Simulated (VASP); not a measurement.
These are PBE GGA with spin-orbit coupling, VASP's PBE PAW potentials (set 64) (plane waves; VASP) values and carry that method's errors.

The input files of a VASP run:

### POSCAR
```
Mg2Ge
1
    0.0000000000     3.1950000000     3.1950000000
    3.1950000000     0.0000000000     3.1950000000
    3.1950000000     3.1950000000     0.0000000000
Mg Ge
2 1
Direct
  0.2500000000   0.2500000000   0.2500000000
  0.7500000000   0.7500000000   0.7500000000
  0.0000000000   0.0000000000   0.0000000000
```

File KPOINTS:
```
K-points
0
Gamma
5 5 5
0 0 0
```

**INCAR**
```
# general
SYSTEM     = Mg2Ge
PREC       = Accurate
ENCUT      = 400
LREAL      = .FALSE.
LASPH      = .TRUE.

# electronic loop
EDIFF      = 1E-6
NELM       = 100
ALGO       = Normal
LMAXMIX    = 4

# smearing
ISMEAR     = 0
SIGMA      = 0.05

# functional
GGA        = PE
GGA_COMPAT = .FALSE.

# spin
MAGMOM     = 0 0 0 0 0 0 0 0 0
LSORBIT    = .TRUE.

# ions
ISIF       = 2

# output
LWAVE      = .FALSE.
LCHARG     = .FALSE.
```

POTCAR, in this order: Mg Ge_d (PBE.64 set). Program: vasp_ncl.

Q: What does the run give for the energy per atom (σ→0)?

A: 
- energy per atom (σ→0) = -2.768 eV/atom

**OSZICAR**
```
...
DAV:   7    -0.830257986082E+01    0.86694E-01   -0.30096E-01   594   0.391E+00    0.559E-01
DAV:   8    -0.830390784545E+01   -0.13280E-02   -0.21275E-02   626   0.224E+00    0.316E-01
DAV:   9    -0.830411840355E+01   -0.21056E-03   -0.47647E-04   614   0.274E-01    0.105E-01
DAV:  10    -0.830409724643E+01    0.21157E-04   -0.60086E-04   630   0.453E-01    0.177E-02
DAV:  11    -0.830411397214E+01   -0.16726E-04   -0.77949E-05   610   0.662E-02    0.118E-02
DAV:  12    -0.830411312713E+01    0.84501E-06   -0.13462E-05   506   0.216E-02    0.181E-03
DAV:  13    -0.830411340957E+01   -0.28243E-06   -0.15045E-06   530   0.102E-02
   1 F= -.83041134E+01 E0= -.83041134E+01  d E =-.217486E-07  mag=    -0.0000    -0.0000    -0.0000
```

The compound is Mg2Ge in the antifluorite structure. The cell was not relaxed at this level.
